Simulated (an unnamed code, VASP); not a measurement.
## CF: VASP beside the unnamed code

Wanted: the spread between two codes on one cell, functional and k mesh. The cell is taken from a series of runs on this material, whose earlier steps may have relaxed, scaled, displaced or heated it; both programs get it as it stands.

Program: the unnamed code. Level of theory: plane waves, with VASP 6.6.1 beside it; HSE06. Results are calculated unless marked as measured.

### 1. The starting structure

The cell holds 4 atoms: 2 C and 2 F. Cell: a = 2.580 Å, b = 2.580 Å, c = 29.700 Å, α = 90.0°, β = 90.0°, γ = 120.0°. Vacuum lies along c.

### 2. VASP: single point, HSE06

A single point takes one fixed geometry, so differences don't come from the geometry; what else differs is listed under the comparison.

Lines of VASP's logs that name or quote its potential files are left out.

The run reads the wave functions of an earlier VASP run, which isn't shown here.

Contents of INCAR:

```
SYSTEM = CF
PREC = Accurate
ENCUT = 520
EDIFF = 1E-06
NELM = 100
ISMEAR = 0
SIGMA = 0.01
LREAL = .FALSE.
ALGO = Normal
LHFCALC = .TRUE.
AEXX = 0.25
GGA = PE
HFSCREEN = 0.208
LASPH = .TRUE.
NBANDS = 17
PRECFOCK = Fast
LORBIT = 11
LWAVE = .FALSE.
LCHARG = .FALSE.
KPAR = 8
ISIF = 2
LDIPOL = .TRUE.
IDIPOL = 3
DIPOL = 0.5 0.5 0.5
LVHAR = .TRUE.
```

Contents of POSCAR:

```
CF
1.0
    2.5799855119      0.0000000000      0.0000000000
   -1.2899927560      2.2343329947      0.0000000000
    0.0000000000      0.0000000000     29.7000000000
C F
2 2
Direct
    0.3333333333      0.6666666667      0.5083071457
    0.6666666667      0.3333333333      0.4916928543
    0.3333333333      0.6666666667      0.5545384164
    0.6666666667      0.3333333333      0.4454615836
```

Contents of KPOINTS:

```
Automatic mesh
0
Gamma
9 9 1
0 0 0
```

The projector-augmented-wave data sets are C and F (PBE family, release 64).

Launch:

```
$ mpirun -np 8 vasp_std
```

Numbers of over 12 decimals in the logs are rounded to 6 here.

Log:

```text
[banner, memory and clock lines left out]
running    8 mpi-ranks, on    1 nodes
 distrk:  each k-point on    1 cores,    8 groups
 distr:  one band on    1 cores,    1 groups

 POSCAR found type information on POSCAR C F
 POSCAR found :  2 types and       4 ions
|                                                                             |
|           W    W    AA    RRRRR   N    N  II  N    N   GGGG   !!!           |
|           W    W   A  A   R    R  NN   N  II  NN   N  G    G  !!!           |
|           W    W  A    A  R    R  N N  N  II  N N  N  G       !!!           |
|           W WW W  AAAAAA  RRRRR   N  N N  II  N  N N  G  GGG   !            |
|           WW  WW  A    A  R   R   N   NN  II  N   NN  G    G                |
|           W    W  A    A  R    R  N    N  II  N    N   GGGG   !!!           |
|                                                                             |
|     For optimal performance we recommend to set                             |
|       NCORE = 2 up to number-of-cores-per-socket                            |
|     NCORE specifies how many cores store one orbital (NPAR=cpu/NCORE).      |
|     This setting can greatly improve the performance of VASP for DFT.       |
|     The default, NCORE=1 might be grossly inefficient on modern             |
|     multi-core architectures or massively parallel machines. Do your        |
|     Unfortunately you need to use the default for GW and RPA                |
|     calculations (for HF NCORE is supported but not extensively tested      |
|     yet).                                                                   |
|                                                                             |

 LDA part: xc-table for (Slater+PW92), standard interpolation
 found WAVECAR, reading the header
 POSCAR, INCAR and KPOINTS ok, starting setup
 FFT: planning ... GRIDC
 FFT: planning ... GRID_SOFT
 FFT: planning ... GRID
 reading WAVECAR
 the WAVECAR file was read successfully
 initial charge from wavefunction
 entering main loop
       N       E                     dE             d eps       ncg     rms          rms(c)
DAV:   1    -0.311565396938E+02   -0.31157E+02   -0.61540E-01   570   0.965E+00    0.692E-01
DAV:   2    -0.311586136902E+02   -0.20740E-02   -0.72857E-02   517   0.251E+00    0.573E-01
DAV:   3    -0.311555760575E+02    0.30376E-02   -0.10271E-02   568   0.118E+00    0.358E-01
DAV:   4    -0.311556186094E+02   -0.42552E-04   -0.28043E-03   532   0.459E-01    0.204E-01
DAV:   5    -0.311554967347E+02    0.12187E-03   -0.25932E-04   534   0.155E-01    0.108E-01
DAV:   6    -0.311554829930E+02    0.13742E-04   -0.73065E-05   560   0.822E-02    0.578E-02
DAV:   7    -0.311554852349E+02   -0.22418E-05   -0.42430E-06   551   0.273E-02    0.340E-02
DAV:   8    -0.311554897145E+02   -0.44797E-05   -0.30782E-06   527   0.210E-02    0.196E-02
DAV:   9    -0.311554944087E+02   -0.46942E-05   -0.11288E-06   461   0.114E-02    0.115E-02
DAV:  10    -0.311554976931E+02   -0.32844E-05   -0.29915E-07   471   0.559E-03    0.670E-03
DAV:  11    -0.311555002947E+02   -0.26016E-05   -0.14449E-07   460   0.376E-03    0.398E-03
DAV:  12    -0.311555021585E+02   -0.18638E-05   -0.96316E-08   454   0.276E-03    0.247E-03
DAV:  13    -0.311555032914E+02   -0.11329E-05   -0.53520E-08   460   0.198E-03    0.165E-03
DAV:  14    -0.311555043717E+02   -0.10803E-05   -0.43145E-08   443   0.157E-03    0.121E-03
DAV:  15    -0.311555051151E+02   -0.74338E-06   -0.31322E-08   453   0.122E-03
   1 F= -.31155505E+02 E0= -.31155505E+02  d E =-.551698E-32
```

OUTCAR, selected parts (step 2):

```text
ion  position               nearest neighbor table
   1  0.333  0.667  0.508-   3 1.37   2 1.57   2 1.57   2 1.57
   2  0.667  0.333  0.492-   4 1.37   1 1.57   1 1.57   1 1.57
   3  0.333  0.667  0.555-   1 1.37
   4  0.667  0.333  0.445-   2 1.37

  LATTYP: Found a hexagonal cell.
 ALAT       =     2.5799855119
 C/A-ratio  =    11.5116925514

 Subroutine GETGRP returns: Found 12 space group operations
 (whereof 12 operations were pure point group operations)

The static configuration has the point symmetry D_3d.

 Found     12 irreducible k-points:

   k-points           NKPTS =     12   k-points in BZ     NKDIM =     81   number of bands    NBANDS=     17

   dimension x,y,z NGX =    20 NGY =   20 NGZ =  224
   dimension x,y,z NGXF=    40 NGYF=   40 NGZF=  448

   ENCUT  =  520.0 eV  38.22 Ry    6.18 a.u.   4.80  4.80 55.22*2*pi/ulx,y,z

   NELECT =      22.0000    total number of electrons

 k-points in reciprocal lattice and weights: Automatic mesh
   0.00000000  0.00000000  0.00000000       0.012
   0.11111111 -0.00000000  0.00000000       0.074
   0.22222222  0.00000000  0.00000000       0.074
   0.33333333  0.00000000  0.00000000       0.074
   0.44444444  0.00000000  0.00000000       0.074
   0.11111111  0.11111111  0.00000000       0.074
   0.22222222  0.11111111  0.00000000       0.148
   0.33333333  0.11111111  0.00000000       0.148
   0.44444444  0.11111111  0.00000000       0.074
   0.22222222  0.22222222  0.00000000       0.074
   0.33333333  0.22222222  0.00000000       0.148
   0.33333333  0.33333333  0.00000000       0.025

  exchange ACFDT corr.  =         0.00000000  see jH, gK, PRB 81, 115126

 dipolmoment           0.000000      0.000000      0.000000 electrons x Angstroem

 average (electrostatic) potential at core
       1 -58.3502       2 -58.3502       3 -78.4503       4 -78.4503

 E-fermi :  -6.9229

 k-point     1 :       0.0000    0.0000    0.0000
  band No.  band energies     occupation
    ...
      7     -11.7554      2.00000
      8     -10.7349      2.00000
      9     -10.7349      2.00000
     10      -7.0038      2.00000
     11      -7.0038      2.00000
     12      -2.1126      0.00000
     13       1.8908      0.00000
     14       2.0132      0.00000
     15       2.1407      0.00000
     16       2.2978      0.00000
    ...

 k-point     2 :       0.1111   -0.0000    0.0000
  band No.  band energies     occupation
    ...
      7     -12.0052      2.00000
      8     -10.9545      2.00000
      9     -10.7901      2.00000
     10      -7.9038      2.00000
     11      -7.3434      2.00000
     12      -1.4878      0.00000
     13       2.1934      0.00000
     14       2.3213      0.00000
     15       2.4709      0.00000
     16       2.5649      0.00000
    ...

 k-point     3 :       0.2222    0.0000    0.0000
  band No.  band energies     occupation
    ...
      7     -12.6032      2.00000
      8     -11.4443      2.00000
      9     -10.9440      2.00000
     10      -9.5375      2.00000
     11      -7.9780      2.00000
     12      -0.5754      0.00000
     13       2.5770      0.00000
     14       3.3351      0.00000
     15       3.5714      0.00000
     16       3.6214      0.00000
    ...

  Total       -0.0660150     -0.0660150     -1.5531785      0.0000000      0.0000000      0.0000000
  in kB       -0.6177765     -0.6177765    -14.5348424      0.0000000      0.0000000      0.0000000
  external PRESSURE =      -5.2567984 kB  Pullay stress =       0.0000000 kB

  energy-cutoff  :      520.00
  volume of cell :      171.21
      direct lattice vectors                 reciprocal lattice vectors
     2.579985512  0.000000000  0.000000000     0.387599076  0.223780431  0.000000000
    -1.289992756  2.234332995  0.000000000     0.000000000  0.447560862  0.000000000
     0.000000000  0.000000000 29.700000000     0.000000000  0.000000000  0.033670034

 POSITION                                       TOTAL-FORCE (eV/Angst)
 -----------------------------------------------------------------------------------
     -0.00000      1.48956     15.09672        -0.000000      0.000000     -0.018545
      1.28999      0.74478     14.60328         0.000000     -0.000000      0.018545
     -0.00000      1.48956     16.46979        -0.000000     -0.000000     -0.438827
      1.28999      0.74478     13.23021         0.000000      0.000000      0.438827
 -----------------------------------------------------------------------------------
    total drift:                                0.000000     -0.000000     -0.000000

  FREE ENERGIE OF THE ION-ELECTRON SYSTEM (eV)
  ---------------------------------------------------
  free  energy   TOTEN  =       -31.1555051151 eV

  energy  without entropy=      -31.1555051151  energy(sigma->0) =      -31.15550512

 vacuum level on the upper side and lower side of the slab         1.961         1.961

 total charge
# of ion       s       p       d       tot
------------------------------------------
    1        0.830   1.634   0.000   2.464
    2        0.830   1.634   0.000   2.464
    3        1.761   4.394   0.000   6.155
    4        1.761   4.394   0.000   6.155
--------------------------------------------------
tot          5.183  12.056   0.000  17.239

[... 3 further parts left out ...]
```

### 3. The unnamed code: single point, HSE06

The unnamed code runs on its PAW soft_1 files.

The same cell, functional and mesh now go to the unnamed code, which takes its cutoff from its data sets.

Contents of input.yaml:

```yaml
crystal:
  lattice:
    - [2.5799855119, 0.0, 0.0]
    - [-1.289992756, 2.2343329947, 0.0]
    - [0.0, 0.0, 29.7]
  atoms:
    - { symbol: C, position: [0.3333333333, 0.6666666667, 0.5083071457] }
    - { symbol: C, position: [0.6666666667, 0.3333333333, 0.4916928543] }
    - { symbol: F, position: [0.3333333333, 0.6666666667, 0.5545384164] }
    - { symbol: F, position: [0.6666666667, 0.3333333333, 0.4454615836] }
  periodic: [true, true, false]
kpoints:
  mp_grid: { grid: [9, 9, 1] }
  band_path:
    path: [[0.0, 0.0, 0.0], [0.5, 0.0, 0.0], [0.3333333333, 0.3333333333, 0.0]]
    npoints: 1
hamiltonian:
  xc: hse06
  pseudopotentials: { kind: paw, paw: { folder: soft_1 } }
scf:
  occupations: { method: fixed }
  n_extra_bands: 5
output:
  eigenvalues: true
```

Launch:

```
$ dft run input.yaml --threads 4 --pin off --max-ram 17510MiB --backend cpu --events-out ev --progress --plain --runs-dir out
```

Log:

```text
scf.n_extra_bands = 5 over 11 filled bands (N_el = 22.0): the run solves 16 bands
Engine: dft, aarch64-unknown-linux-gnu
Pseudopotentials: kind: paw
Pseudopotential: C, paw, valence charge 4, recommended cutoff 420 eV (normal), soft_1/C.paw
Pseudopotential: F, paw, valence charge 7, recommended cutoff 420 eV (normal), soft_1/F.paw
Functional definition: HSE06
  parameter a = 0.25
  parameter omega = 0.11/bohr
  exchange = pbe_x - a*pbe_x_sr(omega) + a*exact_x_sr(omega)
  correlation = pbe_c
davidson cushion auto → on  (no smearing: the cushion is to keep the highest requested band from converging to the state above it; pin scf.eigensolver.cushion to override)
Crystal: 4 atoms, lattice volume = 171.207 Å³
Basis set: ecut = 420 eV, 3417 PW (Γ)
Bands: 16, of which v1, the nominal top of the filled ones, is band 11 counted from 1 (10 counted from 0)
Symmetry: 12 space group operations
Space group: P-3m1 (ITA 164), of the structure as read, at distance tolerance 5.6e-5 Å
k-points: 12 of 81
Non-local potential: C, projectors of the file, l = 0: 2, l = 1: 2, l = 2: 1
Non-local potential: F, projectors of the file, l = 0: 2, l = 1: 2, l = 2: 1
PAW form: soft (Blöchl's): semilocal exchange-correlation on the pseudo side does not see the compensation charge
PAW frozen core: C, regenerated for the run's functional, and the local potential with it (the file was generated under x = pbe(κ = 0.804, μ = 0.219515), c = pbe(β = 0.066725))
PAW frozen core: F, regenerated for the run's functional, and the local potential with it (the file was generated under x = pbe(κ = 0.804, μ = 0.219515), c = pbe(β = 0.066725))
PAW one-centre angular grid: C, 110 points (default); XC on 64 Gauss nodes
PAW one-centre angular grid: F, 110 points (default); XC on 64 Gauss nodes
Initial density: superposition of atomic densities (neutral atoms: chi_scale 0, normalization atom)
Initial wavefunctions: pseudopotential atomic-orbital guess
Functional: x = pbe(κ = 0.804, μ = 0.219515), c = pbe(β = 0.066725), warm-up for x = pbe(κ = 0.804, μ = 0.219515) + 0.25 (exact − pbe) at short range (hse, ω = 0.207870 Å⁻¹), c = pbe(β = 0.066725); HSE06 as pw.x's `hse` composes it (authors' and Libxc's form: `xc: wpbeh`)
iter 1 solved again at ethr=1.18e-2 eV; its pass at ethr=1.00e-1 eV (dr2=2.59e0 eV) is discarded
SCF iter   1: F=—  HF=-2117.085292 eV  |F-HF|=—  |Δ(HF+E_count)|=         —  Δρ=5.79e-2  dr2=2.59e0  ethr=1.18e-2  ⟨swp⟩=5.8  Hψ=1198  notcnv=0
preconditioner: auto → none  [insulator: Δε(μ)=3.709 eV  Ē_g=19.406 eV  n_scr=18 (ndim 8)  ℏωp=13.3 eV  f_vac=0.794]
SCF iter   2: F=—  HF=-2116.422801 eV  |F-HF|=—  |Δ(HF+E_count)|=   6.62e-1  Δρ=2.77e-2  dr2=5.36e-1  ethr=1.18e-2  ⟨swp⟩=3.0  Hψ=474  notcnv=0
SCF iter   3: F=—  HF=-2116.351917 eV  |F-HF|=—  |Δ(HF+E_count)|=   7.09e-2  Δρ=1.22e-2  dr2=1.84e-1  ethr=2.44e-3  ⟨swp⟩=4.8  Hψ=592  notcnv=0  defer=11
iter 4 solved again at ethr=1.23e-5 eV; its pass at ethr=8.38e-4 eV (dr2=2.70e-3 eV) is discarded
SCF iter   4: F=—  HF=-2116.314024 eV  |F-HF|=—  |Δ(HF+E_count)|=   3.79e-2  Δρ=2.40e-3  dr2=3.18e-3  ethr=1.23e-5  ⟨swp⟩=5.2  Hψ=1195  notcnv=0  defer=7
SCF iter   5: F=-2116.314161 eV  HF=-2116.314199 eV  |F-HF|=3.82e-5  |Δ(HF+E_count)|=   1.75e-4  Δρ=3.46e-4  dr2=1.13e-4  ethr=1.23e-5  ⟨swp⟩=3.2  Hψ=497  notcnv=0  defer=3
SCF 1 stopped early in 5 iterations: F = -2116.314161 eV  dr2 = 1.13e-4
  greatest PAW one-centre occupation: 0.934 electrons in one spin orbital (limit 2), on the F atom at site 3 (counted from 0), in its partial waves of l = 0
Initial density: handed on by an earlier stage of this run
Initial wavefunctions: those handed on with the density
Functional: x = pbe(κ = 0.804, μ = 0.219515) + 0.25 (exact − pbe) at short range (hse, ω = 0.207870 Å⁻¹), c = pbe(β = 0.066725); HSE06 as pw.x's `hse` composes it (authors' and Libxc's form: `xc: wpbeh`)
Exchange kernel: α = 0.2500, screened, ω = 0.2079 Å⁻¹, Wigner–Seitz truncation, v(0) = 1046.6862 eV·Å³, q-mesh 9×9×1, nearest image of the exchange supercell L = 23.22 Å, pair-density grid 15×15×144, without the augmentation charges, whose exchange is taken in its separable form by FFT convolution over the k-point mesh (sized by the pseudopotential files, 15×15×200 at the most), smooth part of the exact exchange by density-matrix convolution
Frozen-core exchange: fock
SCF iter   1: F=—  HF=-2115.979767 eV  |F-HF|=—  |Δ(HF+E_count)|=         —  Δρ=5.17e-3  dr2=4.87e-2  ethr=5.16e-6  ⟨swp⟩=15.6  Hψ=1228  notcnv=1
preconditioner: auto → none  [insulator: Δε(μ)=4.818 eV  Ē_g=21.755 eV  n_scr=18 (ndim 8)  ℏωp=13.3 eV  f_vac=0.799]
SCF iter   2: F=—  HF=-2115.964307 eV  |F-HF|=—  |Δ(HF+E_count)|=   1.55e-2  Δρ=1.40e-3  dr2=1.81e-3  ethr=5.16e-6  ⟨swp⟩=5.2  Hψ=798  notcnv=0  defer=2
SCF iter   3: F=—  HF=-2115.970257 eV  |F-HF|=—  |Δ(HF+E_count)|=   5.95e-3  Δρ=3.55e-4  dr2=1.88e-4  ethr=5.16e-6  ⟨swp⟩=4.9  Hψ=667  notcnv=0  defer=3
SCF iter   4: F=—  HF=-2115.970184 eV  |F-HF|=—  |Δ(HF+E_count)|=   7.24e-5  Δρ=8.25e-5  dr2=9.75e-6  ethr=8.02e-7  ⟨swp⟩=4.2  Hψ=594  notcnv=0
SCF iter   5: F=-2115.970241 eV  HF=-2115.970245 eV  |F-HF|=3.75e-6  |Δ(HF+E_count)|=   6.05e-5  Δρ=6.43e-5  dr2=4.50e-6  ethr=2.31e-8  ⟨swp⟩=5.2  Hψ=772  notcnv=0  defer=11
SCF 2 stopped early in 5 iterations: F = -2115.970241 eV  dr2 = 4.50e-6
  greatest PAW one-centre occupation: 0.936 electrons in one spin orbital (limit 2), on the F atom at site 3 (counted from 0), in its partial waves of l = 0
hybrid outer 1: dexx = +7.097e-3 eV, tail = 2.88e-5 eV
Exchange kernel: α = 0.2500, screened, ω = 0.2079 Å⁻¹, Wigner–Seitz truncation, v(0) = 1046.6862 eV·Å³, q-mesh 9×9×1, nearest image of the exchange supercell L = 23.22 Å, pair-density grid 15×15×144, without the augmentation charges, whose exchange is taken in its separable form by FFT convolution over the k-point mesh (sized by the pseudopotential files, 15×15×200 at the most), smooth part of the exact exchange by density-matrix convolution
Frozen-core exchange: fock
SCF iter   1: F=—  HF=-2115.970436 eV  |F-HF|=—  |Δ(HF+E_count)|=         —  Δρ=4.73e-5  dr2=1.03e-6  ethr=6.55e-7  ⟨swp⟩=3.8  Hψ=471  notcnv=0
preconditioner: auto → none  [insulator: Δε(μ)=4.932 eV  Ē_g=21.698 eV  n_scr=18 (ndim 8)  ℏωp=13.3 eV  f_vac=0.801]
SCF iter   2: F=—  HF=-2115.970436 eV  |F-HF|=—  |Δ(HF+E_count)|=   4.50e-7  Δρ=1.37e-5  dr2=1.87e-7  ethr=3.88e-9  ⟨swp⟩=5.1  Hψ=772  notcnv=0  defer=1
SCF iter   3: F=—  HF=-2115.970437 eV  |F-HF|=—  |Δ(HF+E_count)|=   4.47e-7  Δρ=6.59e-6  dr2=1.10e-7  ethr=5.91e-10  ⟨swp⟩=5.0  Hψ=686  notcnv=0  defer=6
iter 4 solved again at ethr=1.11e-11 eV; its pass at ethr=4.84e-10 eV (dr2=2.44e-9 eV) is discarded
SCF iter   4: F=-2115.970437 eV  HF=-2115.970437 eV  |F-HF|=1.70e-9  |Δ(HF+E_count)|=   3.59e-8  Δρ=1.17e-6  dr2=2.45e-9  ethr=1.11e-11  ⟨swp⟩=4.5  Hψ=1087  notcnv=0  defer=2
eigensolver tolerance schedule: the retry pair's looser diagonalisation over-reported the residual by 0.21 of it (diagonalisation noise at 0.22 of the residual, at the tolerance the schedule requests for it); recorded, not acted on — ethr = c·dr2/N_el stays at c = 1.0e-1
SCF 3 converged in 4 iterations: F = -2115.970437 eV  dr2 = 2.45e-9
hybrid outer 2: dexx = +5.838e-7 eV, tail = 1.60e-8 eV, Δε = 2.14e-3 eV (about 5.59e-5 eV left of the loop's levels)
NSCF: frozen V_eff on 3 k-points
hybrid SCF converged: 2 outer / 9 inner (+5 warm-up), last move |dexx| = 5.84e-7 eV, tail = 1.60e-8 eV
Stability not checked: this state was not tested for a lower state beside it, because the functional holds exact exchange (a hybrid, or Hartree-Fock), whose exchange loop this test does not read (fock_operator; see scf.lower_state_search)
Free energy (F): -2115.970437 eV
Frozen-core exchange: fock
Harris-Foulkes:  -2115.970437 eV  (|F-HF|=1.70e-9)
Internal energy: -2115.970437 eV  (E = F + TS)
E sigma→0 (E₀):  -2115.970437 eV
Fermi energy:    -8.892665 eV
--- Per-component energies (eV) ---
  E_band       = -429.571998
  E_kinetic    = 572.305566
  E_local      = -45792.805016  (includes V_loc(G=0)·N_el)
  E_nonlocal   = 216.097862
  E_hartree    = 22546.950799
  E_xc         = -198.451569
  E_vxc        = -248.573408  (∫ρ·V_xc dr)
  E_exx        = -70.768675  (= α·E_x^exact, valence–valence)
  E_paw        = -586.604894  (= ΣΔE_a)
  E_vpaw       = -128.965944  (= ΣTr[D̂ρ^β])
  E_aug_tail   = 0.001363  (compensation charges beyond the density's cutoff)
  E_ewald      = 21197.398958
  E_core_change = -0.094832  (= ΣΔE_core)
  E_smearing   = -0.000000  (= −TS)
  E_closure    = -0.000000  (closes the sum)
  Σ components = -2115.970437   (vs F -2115.970437, Δ=1.82e-12)
--- Band table (eV; the first three rows and the last of 12) ---
  k-point 0: bands = [... 7 lower, -12.6670, -12.6670, -8.8927, -8.8927, -3.9603, -0.1626, -0.0652, 0.4348, ... 1 higher]
  k-point 1: bands = [... 7 lower, -12.8883, -12.7223, -9.7998, -9.2357, -3.3369, 0.1645, 0.2805, 0.5859, ... 1 higher]
  k-point 2: bands = [... 7 lower, -13.3814, -12.8761, -11.4470, -9.8778, -2.4253, 0.6729, 1.2804, 1.5372, ... 1 higher]
  k-point 11: bands = [... 7 lower, -14.7691, -13.2199, -13.2199, -12.5256, 2.2911, 2.2911, 4.0507, 6.2339, ... 1 higher]
  the weakly bound empty levels are not read free of the cell's end (exact_exchange)
```

Wall time 31 s (4 threads of Arm Neoverse V2, shared host); peak memory 2.5 GiB.

### 4. Side by side

Known differences besides the potentials themselves: exact exchange at q = 0 is treated differently, which shows on coarse meshes; VASP keeps PBE cores, the unnamed code makes them for the functional; fixed occupations in the unnamed code, narrow Gaussian smearing in VASP; the unnamed code cuts the interaction across the vacuum, VASP repeats the sheet with a dipole correction (LDIPOL); the cutoff is 420 eV in the unnamed code and 520 eV in VASP; VASP takes a coarser grid for exact exchange (PRECFOCK = Fast). Total energies have different zeros and are not compared.

The two programs side by side:

```csv
quantity,unnamed code,VASP,difference
gap on the k mesh (eV),4.932,4.891,+0.041
```

A gap on the mesh is an upper bound, since the band edges may lie between its points. Where the cell holds vacuum, a pressure given here is an average over it and none of the material.

### 5. Summary of results

| Item | Value |
| --- | --- |
| difference in gap on the k mesh (single point, HSE06) | 0.041 eV |

**Reading.** The difference in gap on the k mesh is 0.041 eV (single point, HSE06), within the 0.08 eV picked in this series as the mark of a large difference. How closely two codes agree says nothing of how well the functional describes the real material.

[Lines on the potential files, build, host, timing and source positions are cut from VASP's logs without a mark.]

[Logs are printed without paths, hosts, clocks, repeated set-up lines and the standing remarks that a program may print on its own settings, such as how far it seeks lower states.]

[Hosts, paths, dates, database ids (printed as entryN), source tags and the programs' standing remarks are cut or masked in the printed files.]

[VASP runs that did not converge can be left out without a line of their own.]
